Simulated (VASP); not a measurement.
Consider the following.

```xyz
4
Lattice="3.8698 0.0000 0.0000 0.0000 3.8698 0.0000 0.0000 0.0000 3.8698" Properties=species:S:1:pos:R:3 pbc="T T T"
Ta     0.0000     0.0000     0.0000
Rh     0.0000     1.9349     1.9349
Rh     1.9349     0.0000     1.9349
Rh     1.9349     1.9349     0.0000
```

The numbers are results of PBE GGA, VASP's PBE PAW potentials (set 64) (plane waves; VASP), not measurements. Settings: 150 eV cut-off, 7×7×7 Γ-centred mesh, first-order Methfessel-Paxton smearing of 0.10 eV, potentials Ta_pv Rh_pv.

At this cut-off the stress carries a Pulay error, which pulls relaxed volumes low.

**Question.** Give the stress tensor in GPa (positive for a compressed cell).

**Answer.** 
```
-641.02     0.00     0.00
   0.00  -641.02     0.00
   0.00     0.00  -641.02
```
The pressure is its mean diagonal, -641.02 GPa.

The structure comes from a computed database's TaRh3 entry (Pm-3m); how it stands against other phases isn't given here. The cell was not relaxed at this level. The run is one of a series of settings (ENCUT = 150 against the base run), some of them coarse on purpose.
